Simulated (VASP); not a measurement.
A 71-atom supercell of AlN (wurtzite) holds Zr on the Al site with a neighbouring N vacancy in charge state +1. It is computed twice, with the total moment held at 1 and at 3 μB, each time at fixed atomic positions from a PBE relaxation. The numbers are results of HSE06 screened hybrid, VASP's PBE PAW potentials (set 64) (plane waves; VASP), not measurements. Run with PREC = Normal, LREAL = Auto, ISYM = 0, NELECT = 291.0, EDIFF = 1E-5, 400 eV cut-off, 1×1×1 Γ-centred mesh, Gaussian smearing of 0.050 eV, potentials Al N Zr_sv.

The cell is charged, with a uniform compensating background. The supercell is sampled at Γ alone, which is coarse: total energies, pressure and levels can be off, energies of defects by several tenths of an eV.

Q: Which spin state lies lower, and by how much?

A: The state with 1 μB lies lower, by 1.88 eV.

The cell is a supercell with a defect, built from AlN (wurtzite). The cell's shape and the atomic positions come from PBE; HSE06 gives only the energies at these geometries.
